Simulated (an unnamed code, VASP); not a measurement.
## InP in two plane-wave programs

Aim: how closely do two programs agree when they are given the same cell, functional and k mesh? The cell is taken from a series of runs on this material, whose earlier steps may have relaxed, scaled, displaced or heated it; both programs get it as it stands.

Calculated with the unnamed code; plane waves, with VASP 6.6.1 beside it; PBE.

### Step 1. Starting point

The cell holds 2 atoms: 1 In and 1 P. Cell: a = 4.265 Å, b = 4.265 Å, c = 24.800 Å, α = 90.0°, β = 90.0°, γ = 120.0°. Vacuum lies along c.

As a file:

```xyz
2
Lattice="4.2647 0.0000 0.0000 -2.1324 3.6933 0.0000 0.0000 0.0000 24.8000" Properties=species:S:1:pos:R:3
In    0.0000    2.4622   10.2289
P     2.1324    1.2311    9.7711
```

### Step 2. VASP: zone-centre phonons, PBE

Second derivatives magnify differences that forces hide, and they need a tight electronic threshold.

Lines of VASP's logs that name or quote its potential files are left out.

INCAR

```
SYSTEM = InP
PREC = Accurate
ENCUT = 500
EDIFF = 1E-08
NELM = 120
ISMEAR = 0
SIGMA = 0.01
LREAL = .FALSE.
ALGO = Normal
GGA = PE
NBANDS = 15
LORBIT = 11
LWAVE = .FALSE.
LCHARG = .FALSE.
ISIF = 2
IBRION = 8
LASPH = .TRUE.
GGA_COMPAT = .FALSE.
EFERMI = MIDGAP
NELMDL = -8
KPAR = 2
```

POSCAR

```
InP
1.0
    4.2647050777      0.0000000000      0.0000000000
   -2.1323525388      3.6933429369      0.0000000000
    0.0000000000      0.0000000000     24.8000000000
In P
1 1
Direct
    0.3333333333      0.6666666667      0.4124542941
    0.6666666666      0.3333333334      0.3939973188
```

KPOINTS

```
Automatic mesh
0
Gamma
9 9 1
0 0 0
```

PAW data sets: In_d and P (PBE family, release 64).

Started as:

```console
> mpirun -np 2 vasp_std
```

Numbers of over 12 decimals in the logs are rounded to 6 here.

Log:

```text
[banner, memory and clock lines left out]
running    2 mpi-ranks, on    1 nodes
 distrk:  each k-point on    1 cores,    2 groups
 distr:  one band on    1 cores,    1 groups

 POSCAR found type information on POSCAR InP
 POSCAR found :  2 types and       2 ions
 LDA part: xc-table for (Slater+PW92), standard interpolation
 POSCAR, INCAR and KPOINTS ok, starting setup
 FFT: planning ... GRIDC
 FFT: planning ... GRID_SOFT
 FFT: planning ... GRID
 WAVECAR not read
 entering main loop
       N       E                     dE             d eps       ncg     rms          rms(c)
DAV:   1     0.993341553451E+02    0.99334E+02   -0.64275E+03   424   0.794E+02
DAV:   2     0.193886839551E+01   -0.97395E+02   -0.95121E+02   444   0.205E+02
DAV:   3    -0.787643106064E+01   -0.98153E+01   -0.97503E+01   488   0.712E+01
DAV:   4    -0.817981231989E+01   -0.30338E+00   -0.30319E+00   437   0.169E+01
DAV:   5    -0.819383948940E+01   -0.14027E-01   -0.14023E-01   603   0.285E+00
DAV:   6    -0.819417799842E+01   -0.33851E-03   -0.33850E-03   488   0.350E-01
DAV:   7    -0.819418827347E+01   -0.10275E-04   -0.10275E-04   611   0.610E-02
DAV:   8    -0.819418850401E+01   -0.23054E-06   -0.23049E-06   551   0.874E-03    0.526E+00
DAV:   9    -0.757547893990E+01    0.61871E+00   -0.13586E+00   527   0.148E+01    0.324E+00
DAV:  10    -0.754745360690E+01    0.28025E-01   -0.38600E-01   479   0.370E+00    0.100E+00
DAV:  11    -0.754149506760E+01    0.59585E-02   -0.37402E-02   495   0.200E+00    0.550E-01
DAV:  12    -0.753884588126E+01    0.26492E-02   -0.69277E-03   521   0.670E-01    0.175E-01
DAV:  13    -0.753877185249E+01    0.74029E-04   -0.77734E-04   574   0.241E-01    0.144E-01
DAV:  14    -0.753844857231E+01    0.32328E-03   -0.27035E-04   500   0.917E-02    0.374E-02
[...]
DAV:  23    -0.753931387421E+01   -0.88420E-05   -0.29009E-07   465   0.318E-03    0.888E-04
DAV:  24    -0.753931760283E+01   -0.37286E-05   -0.11895E-07   395   0.923E-04    0.629E-04
DAV:  25    -0.753931936025E+01   -0.17574E-05   -0.46521E-08   394   0.652E-04    0.378E-04
DAV:  26    -0.753931965006E+01   -0.28980E-06   -0.35878E-09   407   0.280E-04    0.183E-04
DAV:  27    -0.753931993662E+01   -0.28657E-06   -0.71178E-09   352   0.200E-04    0.908E-05
DAV:  28    -0.753931998060E+01   -0.43975E-07   -0.39437E-10   362   0.872E-05    0.589E-05
DAV:  29    -0.753932002062E+01   -0.40022E-07   -0.67049E-10   320   0.960E-05    0.325E-05
DAV:  30    -0.753932002725E+01   -0.66316E-08    0.28251E-11   355   0.653E-05
   1 F= -.75393200E+01 E0= -.75393200E+01  d E =0.000000E+00
 Linear response reoptimize wavefunctions to high precision
DAV:   1    -0.753932002818E+01   -0.92996E-09    0.17576E-10   348   0.246E-05
DAV:   2    -0.753932002828E+01   -0.93223E-10    0.18954E-10   383   0.125E-05
 Linear response DOF=           4
 Linear response progress:
  Degree of freedom:   1/  4
       N       E                     dE             d eps       ncg     rms          rms(c)
RMM:   1    -0.233578275847E+00   -0.23358E+00   -0.13182E-01  1661   0.470E+00
RMM:   2    -0.235621706228E+00   -0.20434E-02   -0.14100E-02  2124   0.107E+00    0.109E-01
RMM:   3    -0.235570662676E+00    0.51044E-04   -0.17613E-03  2322   0.336E-01    0.610E-02
RMM:   4    -0.235376192235E+00    0.19447E-03   -0.18827E-04  2413   0.119E-01    0.343E-02
RMM:   5    -0.235322487213E+00    0.53705E-04   -0.32729E-05  2335   0.452E-02    0.680E-03
RMM:   6    -0.235319057865E+00    0.34293E-05   -0.74288E-06  2598   0.190E-02    0.213E-03
RMM:   7    -0.235325562040E+00   -0.65042E-05   -0.51471E-06  2579   0.602E-03    0.150E-03
RMM:   8    -0.235328293279E+00   -0.27312E-05   -0.19214E-06  2539   0.291E-03    0.508E-04
RMM:   9    -0.235326148548E+00    0.21447E-05   -0.11920E-06  2705   0.135E-03    0.482E-04
RMM:  10    -0.235325410992E+00    0.73756E-06    0.13080E-07  2458   0.746E-04    0.216E-04
RMM:  11    -0.235325530787E+00   -0.11979E-06   -0.72800E-08  2718   0.419E-04    0.138E-04
RMM:  12    -0.235325438488E+00    0.92299E-07    0.42728E-08  2571   0.247E-04    0.815E-05
RMM:  13    -0.235325390438E+00    0.48050E-07    0.11164E-07  2600   0.159E-04    0.417E-05
RMM:  14    -0.235325402839E+00   -0.12401E-07   -0.24060E-08  2537   0.115E-04    0.198E-05
RMM:  15    -0.235325393857E+00    0.89818E-08    0.31302E-08  2550   0.892E-05    0.133E-05
 first order change of Fermi-energy  -0.14029E-03
 force on displaced ion       1 direction 1 :  -9.257   0.001   0.000
 Linear response progress:
  Degree of freedom:   2/  4
       N       E                     dE             d eps       ncg     rms          rms(c)
RMM:   1    -0.245519598750E+00   -0.24552E+00   -0.44685E-02   475   0.563E+00
RMM:   2    -0.249813121572E+00   -0.42935E-02   -0.15522E-02   623   0.991E-01    0.882E-02
RMM:   3    -0.249731129577E+00    0.81992E-04   -0.13773E-03   656   0.299E-01    0.355E-02
RMM:   4    -0.249565653617E+00    0.16548E-03   -0.11839E-04   720   0.958E-02    0.241E-02
RMM:   5    -0.249472334923E+00    0.93319E-04   -0.16317E-05   693   0.343E-02    0.492E-03
RMM:   6    -0.249453081185E+00    0.19254E-04   -0.29819E-06   754   0.141E-02    0.237E-03
RMM:   7    -0.249462646373E+00   -0.95652E-05   -0.58618E-07   685   0.590E-03    0.131E-03
RMM:   8    -0.249471812244E+00   -0.91659E-05   -0.43915E-07   700   0.352E-03    0.532E-04
RMM:   9    -0.249476245775E+00   -0.44335E-05   -0.18277E-07   713   0.178E-03    0.372E-04
RMM:  10    -0.249481883124E+00   -0.56373E-05   -0.27723E-07   681   0.152E-03    0.178E-04
RMM:  11    -0.249482607894E+00   -0.72477E-06   -0.10856E-07   743   0.944E-04    0.155E-04
RMM:  12    -0.249482557554E+00    0.50340E-07   -0.38633E-08   692   0.589E-04    0.112E-04
RMM:  13    -0.249482373947E+00    0.18361E-06   -0.40625E-08   682   0.524E-04    0.519E-05
RMM:  14    -0.249482269976E+00    0.10397E-06   -0.10301E-08   695   0.335E-04    0.715E-05
RMM:  15    -0.249482220378E+00    0.49598E-07   -0.45179E-09   756   0.203E-04    0.595E-05
RMM:  16    -0.249482257680E+00   -0.37302E-07   -0.28711E-09   706   0.150E-04    0.317E-05
RMM:  17    -0.249482351328E+00   -0.93649E-07   -0.17431E-09   731   0.134E-04    0.245E-05
RMM:  18    -0.249482353556E+00   -0.22276E-08   -0.10560E-09   707   0.899E-05    0.111E-05
 first order change of Fermi-energy   0.70495E+00
 force on displaced ion       1 direction 3 :   0.000  -0.000  -1.379
 Linear response progress:
  Degree of freedom:   3/  4
       N       E                     dE             d eps       ncg     rms          rms(c)
RMM:   1    -0.508085635900E-01   -0.50809E-01    0.37574E-02  2657   0.188E+00
RMM:   2    -0.477445513070E-01    0.30640E-02    0.23518E-03  2235   0.714E-01    0.159E-01
RMM:   3    -0.488153492028E-01   -0.10708E-02   -0.16934E-03  2184   0.263E-01    0.683E-02
RMM:   4    -0.491123393849E-01   -0.29699E-03   -0.22428E-04  2272   0.105E-01    0.213E-02
RMM:   5    -0.491616759508E-01   -0.49337E-04   -0.16856E-05  2456   0.335E-02    0.120E-02
RMM:   6    -0.491606939922E-01    0.98196E-06   -0.64243E-06  2340   0.149E-02    0.421E-03
RMM:   7    -0.491720776426E-01   -0.11384E-04   -0.13623E-06  2337   0.649E-03    0.155E-03
RMM:   8    -0.491821655235E-01   -0.10088E-04   -0.72289E-07  2534   0.327E-03    0.990E-04
RMM:   9    -0.491833317244E-01   -0.11662E-05   -0.30139E-07  2554   0.157E-03    0.461E-04
RMM:  10    -0.491830553799E-01    0.27634E-06    0.88112E-07  2584   0.609E-04    0.263E-04
RMM:  11    -0.491829495016E-01    0.10588E-06   -0.18815E-07  2592   0.303E-04    0.794E-05
RMM:  12    -0.491829641498E-01   -0.14648E-07   -0.25839E-07  2796   0.139E-04    0.698E-05
RMM:  13    -0.491829611623E-01    0.29875E-08    0.10905E-08  2644   0.556E-05    0.810E-05
 first order change of Fermi-energy   0.18762E-03
 force on displaced ion       2 direction 1 :  -9.238   0.001   0.001
 Linear response progress:
  Degree of freedom:   4/  4
       N       E                     dE             d eps       ncg     rms          rms(c)
RMM:   1    -0.629344278105E-01   -0.62934E-01    0.47487E-02   744   0.136E+00
RMM:   2    -0.630641819093E-01   -0.12975E-03   -0.27847E-04   673   0.388E-01    0.690E-02
RMM:   3    -0.633080603091E-01   -0.24388E-03   -0.76578E-04   701   0.149E-01    0.368E-02
RMM:   4    -0.633625917873E-01   -0.54531E-04   -0.37849E-05   733   0.435E-02    0.272E-02
RMM:   5    -0.633894262047E-01   -0.26834E-04   -0.20627E-05   697   0.250E-02    0.762E-03
RMM:   6    -0.633861219736E-01    0.33042E-05   -0.20567E-06   719   0.102E-02    0.273E-03
RMM:   7    -0.633812183689E-01    0.49036E-05   -0.56280E-07   716   0.467E-03    0.143E-03
RMM:   8    -0.633799204023E-01    0.12980E-05   -0.22872E-07   665   0.248E-03    0.600E-04
RMM:   9    -0.633784165547E-01    0.15038E-05   -0.19385E-07   693   0.165E-03    0.367E-04
RMM:  10    -0.633772029511E-01    0.12136E-05   -0.92543E-08   668   0.113E-03    0.187E-04
RMM:  11    -0.633765426064E-01    0.66034E-06   -0.38861E-08   707   0.686E-04    0.125E-04
RMM:  12    -0.633769565406E-01   -0.41393E-06   -0.78189E-08   678   0.502E-04    0.126E-04
RMM:  13    -0.633769747584E-01   -0.18218E-07    0.27341E-08   743   0.264E-04    0.899E-05
RMM:  14    -0.633769773951E-01   -0.26367E-08    0.23997E-07   682   0.237E-04    0.333E-05
RMM:  15    -0.633770347229E-01   -0.57328E-07    0.12618E-07   750   0.152E-04    0.395E-05
RMM:  16    -0.633770562832E-01   -0.21560E-07    0.19005E-09   758   0.734E-05    0.353E-05
RMM:  17    -0.633770772528E-01   -0.20970E-07   -0.20224E-08   745   0.678E-05    0.682E-06
RMM:  18    -0.633770896656E-01   -0.12413E-07   -0.50873E-08   754   0.343E-05    0.531E-06
RMM:  19    -0.633771160124E-01   -0.26347E-07    0.73655E-08   716   0.354E-05    0.268E-06
RMM:  20    -0.633771071556E-01    0.88568E-08   -0.13691E-08   750   0.251E-05    0.228E-06
 first order change of Fermi-energy  -0.70486E+00
 force on displaced ion       2 direction 3 :   0.000  -0.000  -1.350
 Linear response finished
```

From OUTCAR (step 2):

```text
ion  position               nearest neighbor table
   1  0.333  0.667  0.412-   2 2.50   2 2.50   2 2.50
   2  0.667  0.333  0.394-   1 2.50   1 2.50   1 2.50

  LATTYP: Found a hexagonal cell.
 ALAT       =     4.2647050777
 C/A-ratio  =     5.8151735110

 Subroutine GETGRP returns: Found  6 space group operations
 (whereof  6 operations were pure point group operations)

The static configuration has the point symmetry C_3v.

 Found     12 irreducible k-points:

   k-points           NKPTS =     12   k-points in BZ     NKDIM =     12   number of bands    NBANDS=     15

   dimension x,y,z NGX =    32 NGY =   32 NGZ =  192
   dimension x,y,z NGXF=    64 NGYF=   64 NGZF=  384

   ENCUT  =  500.0 eV  36.75 Ry    6.06 a.u.   7.78  7.78 45.22*2*pi/ulx,y,z

   NELECT =      18.0000    total number of electrons

 k-points in reciprocal lattice and weights: Automatic mesh
   0.00000000  0.00000000  0.00000000       0.012
   0.11111111  0.00000000  0.00000000       0.074
   0.22222222  0.00000000  0.00000000       0.074
   0.33333333  0.00000000  0.00000000       0.074
   0.44444444  0.00000000  0.00000000       0.074
   0.11111111  0.11111111  0.00000000       0.074
   0.22222222  0.11111111  0.00000000       0.148
   0.33333333  0.11111111  0.00000000       0.148
   0.44444444  0.11111111  0.00000000       0.074
   0.22222222  0.22222222  0.00000000       0.074
   0.33333333  0.22222222  0.00000000       0.148
   0.33333333  0.33333333  0.00000000       0.025

 average (electrostatic) potential at core
       1-104.6004       2 -91.4054

  Total       -0.6598316     -0.6598316     -0.0132973     -0.0000000      0.0000000      0.0000000
  in kB       -2.7063463     -2.7063463     -0.0545398     -0.0000000      0.0000000      0.0000000
  external PRESSURE =      -1.8224108 kB  Pullay stress =       0.0000000 kB

  energy-cutoff  :      500.00
  volume of cell :      390.63
      direct lattice vectors                 reciprocal lattice vectors
     4.264705078  0.000000000  0.000000000     0.234482803  0.135378709  0.000000000
    -2.132352539  3.693342937  0.000000000     0.000000000  0.270757419  0.000000000
     0.000000000  0.000000000 24.800000000     0.000000000  0.000000000  0.040322581

 POSITION                                       TOTAL-FORCE (eV/Angst)
 -----------------------------------------------------------------------------------
     -0.00000      2.46223     10.22887        -0.000000      0.000000      0.005855
      2.13235      1.23111      9.77113         0.000000     -0.000000     -0.005855
 -----------------------------------------------------------------------------------
    total drift:                               -0.000001      0.000001      0.000362

 Eigenvectors and eigenvalues of the dynamical matrix
 ----------------------------------------------------

   1 f  =    9.622885 THz    60.462367 2PiTHz  320.984877 cm-1    39.797035 meV
             X         Y         Z           dx          dy          dz
     -0.000000  2.462229 10.228866     0.411508    0.208459    0.000000
      2.132353  1.231114  9.771134    -0.791485   -0.400945    0.000000

   2 f  =    9.622885 THz    60.462367 2PiTHz  320.984877 cm-1    39.797035 meV
             X         Y         Z           dx          dy          dz
     -0.000000  2.462229 10.228866    -0.208459    0.411508   -0.000000
      2.132353  1.231114  9.771134     0.400945   -0.791485    0.000000

   3 f  =    3.686672 THz    23.164041 2PiTHz  122.974131 cm-1    15.246842 meV
             X         Y         Z           dx          dy          dz
     -0.000000  2.462229 10.228866     0.000000   -0.000000   -0.464749
      2.132353  1.231114  9.771134    -0.000000    0.000000    0.885443

   4 f/i=    0.004044 THz     0.025406 2PiTHz    0.134879 cm-1     0.016723 meV
             X         Y         Z           dx          dy          dz
     -0.000000  2.462229 10.228866    -0.512973    0.723923    0.000000
      2.132353  1.231114  9.771134    -0.266705    0.376381    0.000000

   5 f/i=    0.004044 THz     0.025406 2PiTHz    0.134879 cm-1     0.016723 meV
             X         Y         Z           dx          dy          dz
     -0.000000  2.462229 10.228866     0.723923    0.512973   -0.000000
      2.132353  1.231114  9.771134     0.376381    0.266705    0.000000

   6 f/i=    0.015910 THz     0.099963 2PiTHz    0.530686 cm-1     0.065797 meV
             X         Y         Z           dx          dy          dz
     -0.000000  2.462229 10.228866     0.000000   -0.000000   -0.885443
      2.132353  1.231114  9.771134    -0.000000    0.000000   -0.464749

 ELASTIC MODULI CONTR FROM IONIC RELAXATION (kBar)
 Direction    XX          YY          ZZ          XY          YZ          ZX
 --------------------------------------------------------------------------------
 XX         -40.9874     15.5480     -4.0477     -0.0000    -12.5430     -0.0000
 YY          15.5480    -40.9874     -4.0477     -0.0000     12.5430      0.0000
 ZZ          -4.0477     -4.0477     -1.2881     -0.0000      0.0000      0.0000
 XY          -0.0000     -0.0000     -0.0000    -28.2677      0.0000    -15.9831
 YZ         -12.5430     12.5430      0.0000      0.0000     -5.5656     -0.0000
 ZX          -0.0000      0.0000      0.0000    -15.9831     -0.0000     -9.0372
 --------------------------------------------------------------------------------
```

(Continued in part 2 of 2.)

[Lines on the potential files, build, host, timing and source positions are cut from VASP's logs without a mark.]

[Logs are printed without paths, hosts, clocks, repeated set-up lines and the standing remarks that a program may print on its own settings, such as how far it seeks lower states.]

[Hosts, paths, dates, database ids (printed as entryN), source tags and the programs' standing remarks are cut or masked in the printed files.]

[VASP runs that did not converge can be left out without a line of their own.]
